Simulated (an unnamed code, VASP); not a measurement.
# FeAs (Westerveldite) in two plane-wave programs

One calculation is typed for both programs; each brings its own data sets and cutoff. How far apart do they land? The cell is taken from a series of VASP runs on this material, whose earlier steps may have relaxed, scaled or displaced it; both programs get it as it stands.

Program: the unnamed code. Level of theory: plane waves, with VASP 6.6.1 beside it; relaxation of cell and atoms at PBEsol, DFT+U. Results are calculated unless marked as measured.

## Step 1: Set-up

It takes space group Pnma (No. 62, orthorhombic). Conventional cell: a = 5.782 Å, b = 3.420 Å, c = 5.957 Å, α = 90.00°, β = 90.00°, γ = 90.00°. Nearest to Fe lie 6 As at 2.44 to 2.61 Å and 2 Fe at 2.73 Å. Nearest to As lie 6 Fe at 2.44 to 2.61 Å. Farther neighbours are not listed.

As a file:

```cif
data_structure
_symmetry_space_group_name_H-M 'P 1'
_symmetry_Int_Tables_number 1
_cell_length_a 5.7819
_cell_length_b 3.4196
_cell_length_c 5.9570
_cell_angle_alpha 90.000
_cell_angle_beta 90.000
_cell_angle_gamma 90.000
_cell_volume 117.78
loop_
_atom_site_label
_atom_site_type_symbol
_atom_site_fract_x
_atom_site_fract_y
_atom_site_fract_z
_atom_site_occupancy
Fe1 Fe 0.98885 0.75000 0.17824 1
Fe2 Fe 0.01115 0.25000 0.82176 1
Fe3 Fe 0.51115 0.25000 0.67824 1
Fe4 Fe 0.48885 0.75000 0.32176 1
As5 As 0.81403 0.75000 0.58292 1
As6 As 0.18597 0.25000 0.41708 1
As7 As 0.68597 0.25000 0.08292 1
As8 As 0.31403 0.75000 0.91708 1
```

## Step 2: unnamed code: relaxation of cell and atoms, PBEsol, DFT+U

The unnamed code runs on its default PAW (the set named soft_2) files.

The relaxed volume is the usual yardstick between codes: its relative difference is about their pressure difference at one cell divided by the bulk modulus.

Contents of input.yaml:

```yaml
crystal:
  lattice:
    - [5.7818891105, 0.0, 0.0]
    - [0.0, 3.4195543544, 0.0]
    - [0.0, 0.0, 5.9569887237]
  atoms:
    - { symbol: Fe, position: [0.9888492283, 0.75, 0.1782351442], spin: 3.0 }
    - { symbol: Fe, position: [0.0111507717, 0.25, 0.8217648558], spin: 3.0 }
    - { symbol: Fe, position: [0.5111507717, 0.25, 0.6782351442], spin: 3.0 }
    - { symbol: Fe, position: [0.4888492283, 0.75, 0.3217648558], spin: 3.0 }
    - { symbol: As, position: [0.8140286707, 0.75, 0.5829177588] }
    - { symbol: As, position: [0.1859713293, 0.25, 0.4170822412] }
    - { symbol: As, position: [0.6859713293, 0.25, 0.0829177588] }
    - { symbol: As, position: [0.3140286707, 0.75, 0.9170822412] }
hamiltonian:
  xc: pbesol
  pseudopotentials: { kind: paw }
  hubbard: { sites: [{ species: Fe, l: d, u_eff: 3.0 }] }
magnetization:
  spin_polarized: true
kpoints:
  mp_grid: { grid: [4, 6, 4] }
scf:
  occupations: { method: gaussian, width: 0.05 }
relax:
  f_tol: 0.01
  max_steps: 60
  cell: { stress_tol: 0.05 }
output:
  forces: true
  stress: true
```

Launch:

```
dft run input.yaml --threads 4 --pin off --max-ram 9216MiB --backend cpu --events-out ev --progress --plain --runs-dir out
```

Numbers of over 12 decimals in the logs are rounded to 6 here.

Log:

```text
Fe: projections on atomic orbitals take those of the free atom [Ne] 3s2 3p6 3d6 4s2, of charge +0.00 (hamiltonian.pseudopotentials.projection_atoms); the dataset's partial waves leave at most 1.1e-6 of an orbital's norm unspanned inside its sphere
As: projections on atomic orbitals take those of the free atom [Ar] 3d10 4s2 4p3, of charge +0.00 (hamiltonian.pseudopotentials.projection_atoms); the dataset's partial waves leave at most 1.7e-6 of an orbital's norm unspanned inside its sphere
Engine: dft, aarch64-unknown-linux-gnu
Pseudopotentials: kind: paw
Pseudopotential: Fe, paw, valence charge 16, recommended cutoff 420 eV (normal), Fe.paw
Pseudopotential: As, paw, valence charge 15, recommended cutoff 420 eV (normal), As.paw
Functional definition: PBEsol
  exchange = pbesol_x
  correlation = pbesol_c
Crystal: 8 atoms, lattice volume = 117.779 Å³
Basis set: ecut = 420 eV, 2279 PW (Γ), exchange–correlation on 80×48×80 points (8 copies of the dense FFT grid, shifted against one another)
Bands: 82, of which v1, the nominal top of the filled ones, is band 62 counted from 1 (61 counted from 0)
Symmetry: 8 space group operations
Space group: Pnma (ITA 62), of the structure as read, at distance tolerance 4.9e-5 Å
Magnetic group: BNS 62.441 (UNI 539), of the structure as read, at distance tolerance 4.9e-5 Å
k-points: 36 of 96
Non-local potential: Fe, projectors of the file, l = 0: 3, l = 1: 2, l = 2: 3, l = 3: 1
Non-local potential: As, projectors of the file, l = 0: 2, l = 1: 2, l = 2: 3, l = 3: 1
PAW form: soft (Blöchl's): semilocal exchange-correlation on the pseudo side does not see the compensation charge
PAW frozen core: Fe, regenerated for the run's functional, and the local potential with it (the file was generated under x = pbe(κ = 0.804, μ = 0.219515), c = pbe(β = 0.066725))
PAW frozen core: As, regenerated for the run's functional, and the local potential with it (the file was generated under x = pbe(κ = 0.804, μ = 0.219515), c = pbe(β = 0.066725))
PAW one-centre angular grid: Fe, 590 points (default); XC on 64 Gauss nodes
PAW one-centre angular grid: As, 590 points (default); XC on 64 Gauss nodes
Initial density: superposition of atomic densities (chi_scale 0.1, normalization cell)
Starting moments: Σ|m| = 12 μB on 4 of 8 sites
Initial wavefunctions: pseudopotential atomic-orbital guess
Functional: x = pbesol(κ = 0.804, μ = 0.123457), c = pbesol(β = 0.046)
SCF iter   1: F=—  HF=-37039.252695 eV  |F-HF|=—  |Δ(HF+E_count)|=         —  Δρ=3.02e-2 (↑2.27e-2 ↓3.02e-2)  dr2=4.26e0  dr2_m=1.70e-1  M=9.787 μB ∫|m|=11.207 μB  β_m=0.30  ethr=3.10e-3  ⟨swp⟩=5.6  Hψ=19556  notcnv=0  defer=27
preconditioner: auto → Kerker (q_TF=auto, 2.752 Å⁻¹)  [metal: Δε(μ)=0.010 eV  Ē_g=9.302 eV  σ=0.050 eV  W_gap=0.12  n_scr=38 (ndim 8)  ℏωp=24.7 eV  f_vac=0.000  D(μ)=8.44/eV (n_scr^D=86)]
spin=Collinear: Kerker preconditioning applied to the charge; magnetization (m = ρ↑ − ρ↓) channel mixes plain (no charge-response kernel on spin).
SCF iter   2: F=—  HF=-37039.194981 eV  |F-HF|=—  |Δ(HF+E_count)|=   5.77e-2  Δρ=2.33e-2 (↑1.13e-2 ↓2.33e-2)  dr2=9.56e-1  dr2_m=1.24e-1  M=10.318 μB ∫|m|=11.675 μB  β_m=1.00  ethr=3.10e-3  ⟨swp⟩=2.0  Hψ=7555  notcnv=0  defer=713
SCF iter   3: F=—  HF=-37039.346334 eV  |F-HF|=—  |Δ(HF+E_count)|=   1.51e-1  Δρ=1.19e-2 (↑1.00e-2 ↓1.19e-2)  dr2=6.72e-1  dr2_m=5.95e-3  M=9.989 μB ∫|m|=11.704 μB  β_m=0.30  ethr=7.71e-4  ⟨swp⟩=2.2  Hψ=6750  notcnv=0  defer=713
SCF iter   4: F=—  HF=-37039.364764 eV  |F-HF|=—  |Δ(HF+E_count)|=   1.84e-2  Δρ=1.48e-2 (↑6.21e-3 ↓1.48e-2)  dr2=2.94e-1  dr2_m=7.50e-2  M=10.485 μB ∫|m|=12.083 μB  β_m=1.00  ethr=5.42e-4  ⟨swp⟩=2.2  Hψ=7817  notcnv=0  defer=713
SCF iter   5: F=—  HF=-37039.390308 eV  |F-HF|=—  |Δ(HF+E_count)|=   2.55e-2  Δρ=5.34e-3 (↑2.88e-3 ↓5.34e-3)  dr2=1.95e-2  dr2_m=1.07e-2  M=10.266 μB ∫|m|=11.960 μB  β_m=0.30  ethr=2.37e-4  ⟨swp⟩=2.0  Hψ=7546  notcnv=0  defer=715
SCF iter   6: F=—  HF=-37039.492740 eV  |F-HF|=—  |Δ(HF+E_count)|=   1.02e-1  Δρ=1.04e-2 (↑2.54e-3 ↓1.04e-2)  dr2=1.40e-1  dr2_m=3.17e-2  M=10.046 μB ∫|m|=11.808 μB  β_m=0.30  ethr=1.57e-5  ⟨swp⟩=2.9  Hψ=10365  notcnv=0  defer=715
SCF iter   7: F=—  HF=-37039.542616 eV  |F-HF|=—  |Δ(HF+E_count)|=   4.99e-2  Δρ=6.05e-3 (↑1.77e-3 ↓6.05e-3)  dr2=1.65e-2  dr2_m=1.56e-2  M=10.116 μB ∫|m|=11.855 μB  β_m=1.00  ethr=1.57e-5  ⟨swp⟩=2.3  Hψ=8475  notcnv=0  defer=715
SCF iter   8: F=—  HF=-37039.592666 eV  |F-HF|=—  |Δ(HF+E_count)|=   5.00e-2  Δρ=3.94e-3 (↑1.41e-3 ↓3.94e-3)  dr2=1.83e-2  dr2_m=2.01e-3  M=10.055 μB ∫|m|=11.819 μB  β_m=0.30  ethr=1.33e-5  ⟨swp⟩=1.9  Hψ=8040  notcnv=0  defer=714
SCF iter   9: F=—  HF=-37039.631248 eV  |F-HF|=—  |Δ(HF+E_count)|=   3.86e-2  Δρ=3.97e-3 (↑5.12e-4 ↓3.97e-3)  dr2=8.12e-3  dr2_m=4.04e-3  M=10.046 μB ∫|m|=11.810 μB  β_m=0.30  ethr=1.33e-5  ⟨swp⟩=1.7  Hψ=6287  notcnv=0  defer=714
Mixer restart at iter 9: flushing history
spin-set hold released at iteration 9 (site moments contracting): the magnetisation degrees of freedom join the quasi-Newton model from the next iteration; the mixer history was flushed
[...]
SCF iter   3: F=—  HF=-37039.814416 eV  |F-HF|=—  |Δ(HF+E_count)|=   1.48e-5  Δρ=1.48e-5 (↑8.27e-6 ↓1.48e-5)  dr2=1.23e-6  dr2_m=7.57e-8  M=10.235 μB ∫|m|=11.732 μB  ethr=2.08e-8  ⟨swp⟩=1.0  Hψ=14112  notcnv=0
SCF iter   4: F=-37039.814423 eV  HF=-37039.814423 eV  |F-HF|=3.49e-10  |Δ(HF+E_count)|=   7.35e-6  Δρ=1.93e-6 (↑8.76e-7 ↓1.93e-6)  dr2=4.05e-9  dr2_m=9.62e-10  M=10.235 μB ∫|m|=11.732 μB  ethr=8.06e-11  ⟨swp⟩=1.0  Hψ=14112  notcnv=0
k-points: 52 of 96
iter 1 solved again at ethr=1.00e-12 eV; its pass at ethr=8.06e-7 eV (dr2=7.85e-12 eV) is discarded
SCF iter   1: F=—  HF=-37039.814423 eV  |F-HF|=—  |Δ(HF+E_count)|=         —  Δρ=1.83e-7 (↑8.61e-8 ↓1.83e-7)  dr2=7.85e-12  dr2_m=7.31e-12  M=10.235 μB ∫|m|=11.732 μB  ethr=1.00e-12  ⟨swp⟩=1.0  Hψ=33300  notcnv=0
spin=Collinear: Kerker preconditioning applied to the charge; magnetization (m = ρ↑ − ρ↓) channel mixes plain (no charge-response kernel on spin).
SCF iter   2: F=—  HF=-37039.814350 eV  |F-HF|=—  |Δ(HF+E_count)|=   7.36e-5  Δρ=1.44e-4 (↑8.19e-5 ↓1.44e-4)  dr2=5.11e-5  dr2_m=3.22e-6  M=10.231 μB ∫|m|=11.732 μB  ethr=8.06e-7  ⟨swp⟩=1.0  Hψ=28704  notcnv=0
SCF iter   3: F=—  HF=-37039.814406 eV  |F-HF|=—  |Δ(HF+E_count)|=   5.60e-5  Δρ=3.09e-5 (↑1.35e-5 ↓3.09e-5)  dr2=5.21e-6  dr2_m=1.90e-7  M=10.234 μB ∫|m|=11.732 μB  ethr=5.69e-8  ⟨swp⟩=1.0  Hψ=17514  notcnv=0
SCF iter   4: F=—  HF=-37039.814423 eV  |F-HF|=—  |Δ(HF+E_count)|=   1.76e-5  Δρ=9.27e-6 (↑3.48e-6 ↓9.27e-6)  dr2=3.12e-7  dr2_m=9.97e-9  M=10.235 μB ∫|m|=11.732 μB  ethr=4.98e-9  ⟨swp⟩=1.0  Hψ=17472  notcnv=0
SCF iter   5: F=-37039.814423 eV  HF=-37039.814423 eV  |F-HF|=6.77e-10  |Δ(HF+E_count)|=   1.95e-8  Δρ=3.79e-7 (↑3.35e-7 ↓3.79e-7)  dr2=7.75e-10  dr2_m=6.97e-11  M=10.235 μB ∫|m|=11.732 μB  ethr=8.06e-11  ⟨swp⟩=1.0  Hψ=17472  notcnv=0
a single-point calculation of the run's input, under the relaxation's own `scf.mixing.negative_modes` where the relaxation goes by `scf.lower_state_search: light` itself or types `scf.max_iter`, was made at the relaxed geometry, from the density of the relaxation's final state, in 11 SCF iterations in all. It converged -0.0 meV from the relaxation's final energy, with moments (2.68, 2.68, 2.68, 2.68, -0.09, -0.09, -0.09, -0.09 Bohr magnetons, atom by atom), which does not count as lower, and the relaxation's result stands. No further magnetic order was relaxed to its end, and one can end lower (see `relax.adjacent_minimum`). [rest of the remark cut]
SCF converged after 5 iterations
Magnetization: 10.2348 μB (67.1174 up, 56.8826 down)
Absolute magnetization: 11.7372 μB (∫|ρ↑−ρ↓|, with the PAW one-centre terms)
Spin contamination: 0.7124 ħ² per cell (⟨S²⟩ above its minimum at these occupations)
Per-site moments (μB) at R_I (Å): [(2.676145, 1.012418), (2.676145, 1.012418), (2.676145, 1.012418), (2.676145, 1.012418), (-0.094913, 1.012418), (-0.094913, 1.012418), (-0.094913, 1.012418), (-0.094913, 1.012418)]
Free energy (F): -37039.814423 eV
Harris-Foulkes:  -37039.814423 eV  (|F-HF|=1.89e-10)
Internal energy: -37039.809956 eV  (E = F + TS)
E sigma→0 (E₀):  -37039.812190 eV
Entropy (-TS):   -0.004468 eV (-0.558 meV/atom)
Fermi energy:    15.398798 eV
--- Per-component energies (eV) ---
  E_band       = -1753.327302
  E_kinetic    = 1812.534999
  E_local      = -15015.875391  (includes V_loc(G=0)·N_el)
  E_nonlocal   = -1768.415034
  E_hartree    = 7225.955639
  E_xc         = -781.655368
  E_vxc        = -920.641165  (∫ρ·V_xc dr)
  E_hubbard    = 6.885624  (on-site DFT+U / exact-exchange correction)
  E_vhub       = -26.823788  (the Hubbard potential's part of the band-sum identity)
  E_paw        = -12525.549707  (= ΣΔE_a)
  E_vpaw       = -286.021704  (= ΣTr[D̂ρ^β])
  E_aug_tail   = 0.003586  (compensation charges beyond the density's cutoff)
  E_ewald      = -15998.276826
  E_core_change = 4.582521  (= ΣΔE_core)
  E_smearing   = -0.004468  (= −TS)
  E_closure    = -0.000000  (closes the sum)
  Σ components = -37039.814423   (vs F -37039.814423, Δ=0.00e0)
--- Forces (eV/Å), atoms counted from 1 ---
  atom   1  Fe    -0.00065180     0.00186314     0.00207584
  atom   2  Fe     0.00065180    -0.00186314    -0.00207584
  atom   3  Fe     0.00065180    -0.00186314     0.00207584
  atom   4  Fe    -0.00065180     0.00186314    -0.00207584
  atom   5  As     0.00231146     0.00346863    -0.00185576
  atom   6  As    -0.00231146    -0.00346863     0.00185576
  atom   7  As    -0.00231146    -0.00346863    -0.00185576
  atom   8  As     0.00231146     0.00346863     0.00185576
  max |Σ_I F_I| component: 4.34e-19 eV/Å
--- Stress (GPa, compression-positive) ---
        0.024161      -0.013463       0.000000
       -0.013458       0.004747       0.000000
        0.000000       0.000000       0.039470
  P = ⅓ Tr σ = 0.0228 GPa (0.228 kbar)
--- Band table (eV; the first three rows and the last of 84) ---
  k-point 0 ↑: bands = [... 58 lower, 12.1413, 12.2138, 12.2699, 12.3211, 12.5950, 13.3298, 13.6654, 14.2803, ... 16 higher]
  k-point 1 ↑: bands = [... 58 lower, 12.1050, 12.1129, 12.1810, 12.1893, 12.4192, 13.9420, 14.2490, 14.4131, ... 16 higher]
  k-point 2 ↑: bands = [... 58 lower, 11.9689, 11.9689, 12.1318, 12.1318, 13.2065, 13.2065, 15.2140, 15.2140, ... 16 higher]
  k-point 41 ↓: bands = [... 58 lower, 16.1384, 16.1384, 16.9927, 16.9927, 17.0073, 17.0073, 17.6284, 17.6284, ... 16 higher]
--- Relaxed structure (7 steps of the walk, 7 accepted, 2 SCFs on fresh bases) ---
  F+E_penalty+E_count = -37039.81442347 eV   max|allowed force component| = 3.469e-3 eV/Å   (the final SCF, on the basis selected at the relaxed cell)
  cell:  # Å, volume = 118.7862 Å³
    - [5.782120, 0.00956427, 0.0]
    - [0.00565655, 3.427454, 0.0]
    - [0.0, 0.0, 5.993886]
  atoms:
    - { symbol: Fe, position: [0.989232, 0.747669, 0.180461] }
    - { symbol: Fe, position: [0.010768, 0.252331, 0.819539] }
    - { symbol: Fe, position: [0.510768, 0.252331, 0.680461] }
    - { symbol: Fe, position: [0.489232, 0.747669, 0.319539] }
    - { symbol: As, position: [0.814467, 0.750555, 0.582651] }
    - { symbol: As, position: [0.185533, 0.249445, 0.417349] }
    - { symbol: As, position: [0.685533, 0.249445, 0.082651] }
    - { symbol: As, position: [0.314467, 0.750555, 0.917349] }
```

Wall time 14 min (4 threads of Arm Neoverse V2, shared host); peak memory 3.4 GiB; 55 min of CPU time.

[end of part 1 of 2]

[Lines on the potential files, build, host, timing and source positions are cut from VASP's logs without a mark.]

[Logs are printed without paths, hosts, clocks, repeated set-up lines and the standing remarks that a program may print on its own settings, such as how far it seeks lower states.]

[Hosts, paths, dates, database ids (printed as entryN), source tags and the programs' standing remarks are cut or masked in the printed files.]
